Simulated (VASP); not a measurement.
# The defect V_Al1 in a supercell of Al5AgS8 (F-43m), part 6 of 7

Wanted: what the defect V_Al1 costs in Al5AgS8 (F-43m) and how the lattice relaxes round it. The start is a computed cell from the Materials Project.

VASP 6.6.1, plane waves and PAW; the level of theory is named at each step.

So far. Step 6 (Relaxing the defect, spin collinear, charge 0): The 4 first neighbours (S) lie 2.33 Å from the site in the perfect crystal and 2.43 Å on average after the relaxation (+4.5 %).

### 7. The defect cell, spin collinear, charge 0

Level of this step: PBEsol, spin-polarised, with small moments to start from; plane waves and PAW (Al, Ag, S) (VASP).

Contents of INCAR:

```
SYSTEM = Al19Ag4S32
PREC = Normal
ENCUT = 300
EDIFF = 1E-05
NELM = 120
ISMEAR = 0
SIGMA = 0.05
LREAL = Auto
ALGO = Fast
GGA = PS
ISPIN = 2
MAGMOM = 0 0 0 0 0 0 0 0 0 0 0 0 0 0 0 0 0 0 0 0 0 0 0 0 0 0 0 0 0 0 0 0 0 0 0 0 0 0 0 0 0.6 0 0 0 0 0 0.6 0 0 0.6 0 0.6 0 0 0
LMAXMIX = 4
LORBIT = 11
LWAVE = True
LCHARG = .TRUE.
NCORE = 4
IBRION = 2
NSW = 50
ISIF = 2
EDIFFG = -0.03
POTIM = 0.4
MAXMIX = 40
ISYM = 0
```

Contents of POSCAR:

```
Al19Ag4S32
1.0
   10.0673453480      0.0000000000      0.0000000000
    0.0000000000      0.0000000000    -10.0673453480
    0.0000000000     10.0673453480      0.0000000000
Al Ag S
19 4 32
Direct
    0.1185261100      0.3814738900      0.6185261100
    0.1185261100      0.8814738900      0.1185261100
    0.6185261100      0.3814738900      0.1185261100
    0.6185261100      0.8814738900      0.6185261100
    0.3814738900      0.3814738900      0.8814738900
    0.3814738900      0.8814738900      0.3814738900
    0.8814738900      0.3814738900      0.3814738900
    0.8814738900      0.8814738900      0.8814738900
    0.3814738900      0.1185261100      0.6185261100
    0.3814738900      0.6185261100      0.1185261100
    0.8814738900      0.1185261100      0.1185261100
    0.8814738900      0.6185261100      0.6185261100
    0.1185261100      0.1185261100      0.8814738900
    0.1185261100      0.6185261100      0.3814738900
    0.6185261100      0.1185261100      0.3814738900
    0.6185261100      0.6185261100      0.8814738900
    0.0000000000      0.0000000000      0.5000000000
    0.0000000000      0.5000000000      0.0000000000
    0.5000000000      0.0000000000      0.0000000000
    0.2500000000      0.2500000000      0.2500000000
    0.2500000000      0.7500000000      0.7500000000
    0.7500000000      0.2500000000      0.7500000000
    0.7500000000      0.7500000000      0.2500000000
    0.3861298300      0.1138701700      0.3861298300
    0.3861298300      0.6138701700      0.8861298300
    0.8861298300      0.1138701700      0.8861298300
    0.8861298300      0.6138701700      0.3861298300
    0.1138701600      0.1138701700      0.1138701600
    0.1138701600      0.6138701700      0.6138701600
    0.6138701600      0.1138701700      0.6138701600
    0.6138701600      0.6138701700      0.1138701600
    0.1138701600      0.3861298400      0.3861298300
    0.1138701600      0.8861298400      0.8861298300
    0.6138701600      0.3861298400      0.8861298300
    0.6138701600      0.8861298400      0.3861298300
    0.3861298300      0.3861298400      0.1138701600
    0.3861298300      0.8861298400      0.6138701600
    0.8861298300      0.3861298400      0.6138701600
    0.8861298300      0.8861298400      0.1138701600
    0.3664006400      0.1335993600      0.8664006400
    0.3709418700      0.6409485500      0.3618571800
    0.8664006400      0.1335993600      0.3664006400
    0.8664006400      0.6335993600      0.8664006400
    0.1335993600      0.1335993600      0.6335993600
    0.1335993600      0.6335993600      0.1335993600
    0.6335993600      0.1335993600      0.1335993600
    0.6336187700      0.6368561100      0.6302503100
    0.1335993600      0.3664006400      0.8664006400
    0.1335993600      0.8664006400      0.3664006400
    0.6348662700      0.3698552700      0.3672422200
    0.6335993600      0.8664006400      0.8664006400
    0.3637172900      0.3615514000      0.6324355600
    0.3664006400      0.8664006400      0.1335993600
    0.8664006400      0.3664006400      0.1335993600
    0.8664006400      0.8664006400      0.6335993600
```

Contents of KPOINTS:

```
Automatic mesh
0
Gamma
1 1 1
0 0 0
```

PAW data sets: Al, Ag and S (PBE family, release 64).

Command:

```
$ mpirun -np 4 vasp_gam
```

What it wrote:

```text
[... set-up lines as in an earlier step ...]
 entering main loop
       N       E                     dE             d eps       ncg     rms          rms(c)
DAV:   1     0.173574816397E+04    0.17357E+04   -0.10430E+05   704   0.986E+02
DAV:   2    -0.102829917837E+03   -0.18386E+04   -0.17543E+04   920   0.241E+02
DAV:   3    -0.287394267728E+03   -0.18456E+03   -0.18188E+03   816   0.795E+01
DAV:   4    -0.292859904954E+03   -0.54656E+01   -0.54358E+01   824   0.160E+01
DAV:   5    -0.293026574333E+03   -0.16667E+00   -0.16625E+00   840   0.267E+00    0.386E+01
RMM:   6    -0.282035827368E+03    0.10991E+02   -0.62598E+01   704   0.141E+01    0.331E+01
RMM:   7    -0.280491007608E+03    0.15448E+01   -0.12155E+01   704   0.704E+00    0.174E+01
RMM:   8    -0.280397353749E+03    0.93654E-01   -0.49988E+00   704   0.387E+00    0.587E+00
RMM:   9    -0.280441362652E+03   -0.44009E-01   -0.77073E-01   704   0.177E+00    0.343E+00
RMM:  10    -0.280314047610E+03    0.12732E+00   -0.31373E-01   707   0.112E+00    0.990E-01
RMM:  11    -0.280307898402E+03    0.61492E-02   -0.92075E-02   706   0.546E-01    0.637E-01
RMM:  12    -0.280306706346E+03    0.11921E-02   -0.21853E-02   718   0.273E-01    0.388E-01
RMM:  13    -0.280308307659E+03   -0.16013E-02   -0.63466E-03   723   0.158E-01    0.266E-01
RMM:  14    -0.280309965640E+03   -0.16580E-02   -0.32955E-03   713   0.101E-01    0.199E-01
RMM:  15    -0.280311073883E+03   -0.11082E-02   -0.25415E-03   723   0.830E-02    0.128E-01
RMM:  16    -0.280311671835E+03   -0.59795E-03   -0.87938E-04   729   0.535E-02    0.892E-02
RMM:  17    -0.280311962831E+03   -0.29100E-03   -0.41852E-04   713   0.363E-02    0.648E-02
RMM:  18    -0.280312105332E+03   -0.14250E-03   -0.23432E-04   718   0.283E-02    0.380E-02
RMM:  19    -0.280312121508E+03   -0.16176E-04   -0.77366E-05   614   0.161E-02    0.177E-02
RMM:  20    -0.280312127867E+03   -0.63590E-05   -0.25841E-05   451   0.897E-03
   1 F= -.28031213E+03 E0= -.28028898E+03  d E =-.280312E+03  mag=     2.2063
 curvature:   0.00 expect dE= 0.000E+00 dE for cont linesearch  0.000E+00
 trial: gam= 0.00000 g(F)=  0.977E+00 g(S)=  0.000E+00 ort = 0.000E+00 (trialstep = 0.100E+01)
 search vector abs. value=  0.977E+00
 bond charge predicted
       N       E                     dE             d eps       ncg     rms          rms(c)
DAV:   1    -0.281088519699E+03   -0.77640E+00   -0.16742E+01   728   0.702E+00    0.477E+00
RMM:   2    -0.281129681912E+03   -0.41162E-01   -0.95984E-01   704   0.200E+00    0.185E+00
RMM:   3    -0.281142145889E+03   -0.12464E-01   -0.23338E-01   707   0.917E-01    0.928E-01
RMM:   4    -0.281140047667E+03    0.20982E-02   -0.51827E-02   730   0.414E-01    0.691E-01
RMM:   5    -0.281137821104E+03    0.22266E-02   -0.11920E-02   725   0.204E-01    0.424E-01
RMM:   6    -0.281136946003E+03    0.87510E-03   -0.64982E-03   712   0.130E-01    0.177E-01
RMM:   7    -0.281137117779E+03   -0.17178E-03   -0.18775E-03   750   0.755E-02    0.749E-02
RMM:   8    -0.281137124388E+03   -0.66087E-05   -0.36592E-04   731   0.369E-02    0.443E-02
RMM:   9    -0.281137129103E+03   -0.47156E-05   -0.15813E-04   671   0.218E-02    0.212E-02
RMM:  10    -0.281137128584E+03    0.51978E-06   -0.51785E-05   513   0.132E-02
   2 F= -.28113713E+03 E0= -.28110786E+03  d E =-.825001E+00  mag=     1.8236
[... from here on, the cycles between the ionic steps are left out ...]
   3 F= -.28160712E+03 E0= -.28159270E+03  d E =-.129500E+01  mag=     2.5802
   4 F= -.28160794E+03 E0= -.28159309E+03  d E =-.129581E+01  mag=     2.5532
   5 F= -.28169463E+03 E0= -.28168145E+03  d E =-.866951E-01  mag=     2.6244
   6 F= -.28169607E+03 E0= -.28168328E+03  d E =-.881334E-01  mag=     2.6328
   7 F= -.28170660E+03 E0= -.28169387E+03  d E =-.105234E-01  mag=     2.6292
   8 F= -.28171163E+03 E0= -.28169881E+03  d E =-.155545E-01  mag=     2.6290
   9 F= -.28171202E+03 E0= -.28169922E+03  d E =-.159486E-01  mag=     2.6306
  10 F= -.28171658E+03 E0= -.28170427E+03  d E =-.456016E-02  mag=     2.6496
  11 F= -.28171722E+03 E0= -.28170524E+03  d E =-.519439E-02  mag=     2.6636
  12 F= -.28171723E+03 E0= -.28170517E+03  d E =-.520713E-02  mag=     2.6602
 curvature:  -1.63 expect dE=-0.237E-02 dE for cont linesearch -0.215E-04
 trial: gam= 0.32156 g(F)=  0.145E-02 g(S)=  0.000E+00 ort = 0.271E-03 (trialstep = 0.184E+01)
 search vector abs. value=  0.220E-02
 bond charge predicted
       N       E                     dE             d eps       ncg     rms          rms(c)
DAV:   1    -0.281717701153E+03   -0.47750E-03   -0.75959E-01   704   0.155E+00    0.373E-01
RMM:   2    -0.281719046982E+03   -0.13458E-02   -0.12047E-02   704   0.269E-01    0.256E-01
RMM:   3    -0.281718997490E+03    0.49492E-04   -0.22244E-03   722   0.109E-01    0.160E-01
RMM:   4    -0.281718960755E+03    0.36735E-04   -0.66815E-04   716   0.527E-02    0.148E-01
RMM:   5    -0.281718901001E+03    0.59754E-04   -0.17507E-04   706   0.281E-02    0.128E-01
RMM:   6    -0.281718892636E+03    0.83649E-05   -0.10120E-04   676   0.183E-02    0.118E-01
RMM:   7    -0.281718886800E+03    0.58362E-05   -0.19706E-05   424   0.968E-03
  13 F= -.28171889E+03 E0= -.28170714E+03  d E =-.165814E-02  mag=     2.6716
 trial-energy change:   -0.001658  1 .order   -0.001697   -0.002825   -0.000570
 step:   2.3030(harm=  2.3030)  dis= 0.00374  next Energy=  -281.718998 (dE=-0.177E-02)
 reached required accuracy - stopping structural energy minimisation
 writing wavefunctions
```

It took 13 min on 4 MPI ranks of AMD EPYC 7R43, shared host; peak memory 0.73 GiB; 51 min of CPU time.

From OUTCAR (step 7):

```text
   NELECT =     293.0000    total number of electrons

 E-fermi :   5.2141

 spin component 1
 k-point     1 :       0.0000    0.0000    0.0000
  band No.  band energies     occupation
    ...
    145       4.8782      1.00000
    146       5.1551      0.95237
    147       5.1584      0.94257
    148       5.1589      0.94073
    149       7.1989      0.00000
    150       7.1991      0.00000
    151       7.2017      0.00000
    152       7.4300      0.00000
    153       8.1466      0.00000
    154       8.6561      0.00000
    ...

 spin component 2
 k-point     1 :       0.0000    0.0000    0.0000
  band No.  band energies     occupation
    ...
    141       4.8117      1.00000
    142       4.8169      1.00000
    143       4.9523      1.00000
    144       4.9530      1.00000
    145       4.9562      1.00000
    146       5.2680      0.06377
    147       5.2719      0.05122
    148       5.2725      0.04934
    149       7.2338      0.00000
    150       7.2340      0.00000
    ...

  Total        0.1492549      0.1157501      0.2666680     -0.0352804      0.0986170     -0.0514966
  in kB        0.2343658      0.1817553      0.4187325     -0.0553986      0.1548522     -0.0808619
  external PRESSURE =       0.2782845 kB  Pullay stress =       0.0000000 kB

 POSITION                                       TOTAL-FORCE (eV/Angst)
 -----------------------------------------------------------------------------------
      1.29199      6.26654     -3.79796        -0.004919     -0.002944     -0.000710
      1.21281      1.21323     -8.85338        -0.001901     -0.002442     -0.001396
      6.26807      1.29360     -3.80387         0.002475     -0.011584     -0.000072
      6.26845      6.26582     -8.77668        -0.000311     -0.003693     -0.007613
      3.79934      8.77284     -3.79809        -0.001303      0.003986     -0.002882
      3.80241      3.79456     -8.78059         0.001850      0.002020      0.002963
      8.77542      3.79844     -3.80406         0.011163      0.001340     -0.000634
      8.85331      8.85331     -8.85334         0.001716     -0.002342     -0.001882
      3.79673      6.26804     -1.28986         0.003680     -0.003267     -0.001589
      3.80215      1.28836     -6.27179         0.000760     -0.001919      0.001535
      8.85290      1.21355     -1.21472         0.001352     -0.003223     -0.001412
      8.77497      6.26442     -6.26962         0.011356      0.000056      0.002261
      1.21281      8.85423     -1.21445        -0.000671      0.000509     -0.001118
      1.29972      3.79902     -6.27053        -0.002302     -0.006424     -0.002666
      6.26929      3.80147     -1.30090         0.000792     -0.003773      0.009228
      6.26718      8.76691     -6.26722         0.002029      0.007362     -0.003435
     10.06611      5.03240     -0.00013         0.003901     -0.004476     -0.004111
     10.06711     10.06664     -5.03453         0.004049     -0.004285     -0.004535
      5.03586     10.06608     -0.00276         0.002199     -0.000689      0.000851
      2.53094      2.52883     -2.53329         0.018185      0.017007     -0.009658
      2.53035      7.53513     -7.53727         0.017163     -0.016737      0.008927
      7.53647      7.53625     -2.53175        -0.008652     -0.018131     -0.015727
      7.53515      2.53177     -7.53605        -0.017567      0.012898      0.010906
      3.89156      3.88827     -1.11692         0.000013      0.000096     -0.001346
[...]
-----------------------------------------------------------------------------------
    total drift:                               -0.009472      0.004495      0.002886

  FREE ENERGIE OF THE ION-ELECTRON SYSTEM (eV)
  ---------------------------------------------------
  free  energy   TOTEN  =      -281.7188867999 eV

  energy  without entropy=     -281.6953961544  energy(sigma->0) =     -281.70714148

 magnetization (x)
# of ion       s       p       d       tot
------------------------------------------
    1        0.002   0.003   0.000   0.005
    2        0.003   0.001   0.000   0.004
    3        0.002   0.003   0.000   0.005
    4        0.002   0.003   0.000   0.005
    5        0.002   0.003   0.000   0.005
    6        0.002   0.003   0.000   0.005
    7        0.002   0.003   0.000   0.005
    8        0.003   0.001   0.000   0.004
    9        0.002   0.003   0.000   0.005
   10        0.002   0.003   0.000   0.005
   11        0.003   0.001   0.000   0.004
   12        0.002   0.003   0.000   0.005
   13        0.003   0.001   0.000   0.004
   14        0.002   0.003   0.000   0.005
   15        0.002   0.003   0.000   0.005
   16        0.002   0.003   0.000   0.005
   17       -0.000   0.000   0.000   0.000
   18       -0.000   0.000   0.000   0.000
   19       -0.000   0.000   0.000   0.000
   20       -0.001   0.026   0.089   0.114
   21       -0.001   0.026   0.089   0.114
   22       -0.001   0.026   0.089   0.114
   23       -0.001   0.026   0.089   0.114
[...]
--------------------------------------------------
tot          0.064   1.390   0.356   1.810

[... 6 parts as in an earlier step ...]

[... 4 further parts left out ...]
```

Step by step:

```tsv
step	energy less that of the first step (eV)	largest force (eV/Å)
1	0.0000	1.3204
2	-0.8250	0.9072
3	-1.2950	0.4320
4	-1.2958	0.4203
5	-1.3825	0.1780
6	-1.3839	0.1675
7	-1.3945	0.0907
8	-1.3995	0.1048
9	-1.3999	0.0885
10	-1.4045	0.0425
11	-1.4051	0.0509
12	-1.4051	0.0461
13	-1.4068	0.0267
```

The atoms that moved most (Å):

```tsv
atom	dx	dy	dz	length
S50	0.050	-0.069	0.090	0.124
Al14	0.106	-0.041	-0.044	0.122
Al15	0.042	-0.039	-0.108	0.122
Al16	0.040	-0.107	-0.040	0.121
Al5	-0.041	-0.101	0.042	0.117
Al1	0.099	0.040	0.042	0.115
Al3	0.041	0.100	0.037	0.114
Al12	-0.099	0.037	-0.043	0.114
```

This step gave:

- electronic cycles: 103
- energy at zero smearing: -281.7071 eV
- moment of the cell, from the last line of the log: 2.672 μB

Spin density in the ac plane at fractional y = 0.500, through the centre, with atoms of Al within 0.45 Å of it.

Ten even steps from '0' (-0.03 × 1e-2 e/Å³) to '9' (1.13 × 1e-2 e/Å³), each cell a mean:
```
0000000000121001221000000000
0000000013685113784100000000
0001100014895103896200001100
0001100012452001454200001000
0000000001110000011000000000
0000000000000000000000000000
0000000000000000000000000000
0123210001100000001100013320
0378520001100000001100137851
0489510000000000000000037962
0244200000000000000000013531
0011000000000000000000000110
0122100000000000000000001210
0377410000000000000000025751
0489520000000000000000037962
0256410001100000001100025630
0012100000000000000000011110
0000000000000000000000000000
0000000000000000000000000000
0000000001221000222100000000
0001100013674102675200011100
0001000014896213896200001100
0000000001453102453100000000
0000000000010000100000000000
```
Columns run along a (10.1 Å), rows up along c (10.1 Å). Atoms in or near the plane, at fractional coordinates: Al at (0.00, 0.00).

Valence density in the ac plane at fractional y = 0.500, through the centre, with atoms of Al within 0.45 Å of it. It is the smooth field of the valence electrons, not physical close to the nuclei.

Values in e/Å³, 13 rows by 16 columns, each cell a mean:
```
0.12 0.18 0.12 0.06 0.08 0.21 0.27 0.16 0.13 0.25 0.25 0.11 0.05 0.09 0.17 0.14
0.13 0.17 0.15 0.09 0.11 0.33 0.45 0.24 0.20 0.40 0.41 0.16 0.08 0.13 0.17 0.14
0.05 0.08 0.09 0.06 0.06 0.15 0.19 0.11 0.09 0.17 0.18 0.08 0.05 0.08 0.09 0.06
0.07 0.12 0.13 0.07 0.05 0.07 0.07 0.04 0.03 0.06 0.08 0.05 0.05 0.11 0.14 0.08
0.18 0.37 0.37 0.15 0.08 0.10 0.09 0.04 0.03 0.08 0.11 0.08 0.11 0.30 0.41 0.23
0.15 0.30 0.31 0.13 0.05 0.06 0.05 0.03 0.02 0.05 0.06 0.05 0.09 0.25 0.34 0.19
0.09 0.17 0.18 0.08 0.03 0.03 0.03 0.02 0.01 0.02 0.03 0.03 0.06 0.15 0.19 0.11
0.18 0.36 0.37 0.15 0.06 0.07 0.07 0.03 0.03 0.06 0.08 0.06 0.10 0.29 0.40 0.22
0.16 0.31 0.31 0.13 0.07 0.09 0.09 0.04 0.03 0.08 0.10 0.08 0.10 0.25 0.34 0.19
0.05 0.09 0.10 0.06 0.04 0.07 0.08 0.05 0.04 0.07 0.08 0.05 0.05 0.08 0.10 0.06
0.06 0.10 0.11 0.07 0.08 0.20 0.26 0.15 0.12 0.23 0.24 0.11 0.06 0.10 0.11 0.07
0.15 0.19 0.15 0.09 0.11 0.33 0.45 0.24 0.20 0.40 0.41 0.16 0.08 0.13 0.19 0.16
0.08 0.17 0.11 0.05 0.06 0.17 0.22 0.13 0.11 0.20 0.20 0.09 0.05 0.08 0.16 0.12
```
Columns run along a (10.1 Å), rows up along c (10.1 Å). Atoms in or near the plane, at fractional coordinates: Al at (0.00, 0.00).

The run ended after 13 ionic steps, 1.407 eV below its first step, once the forces on the free atoms met EDIFFG = -0.03.

The 4 first neighbours (S) lie 2.33 Å from the site in the perfect crystal and 2.44 Å on average after the relaxation (+4.6 %).

[end of part 6 of 7]

[Lines on the potential files, build, host, timing and source positions are cut from VASP's logs without a mark.]

[Logs are printed without paths, hosts, clocks, repeated set-up lines and the standing remarks that a program may print on its own settings, such as how far it seeks lower states.]

[Hosts, paths, dates, database ids (printed as entryN), source tags and the programs' standing remarks are cut or masked in the printed files.]

[In band tables of VASP the shares of atoms and orbitals are scaled to a sum of 1 inside the atoms' spheres.]

[Runs that stopped without an error message from VASP are left out.]
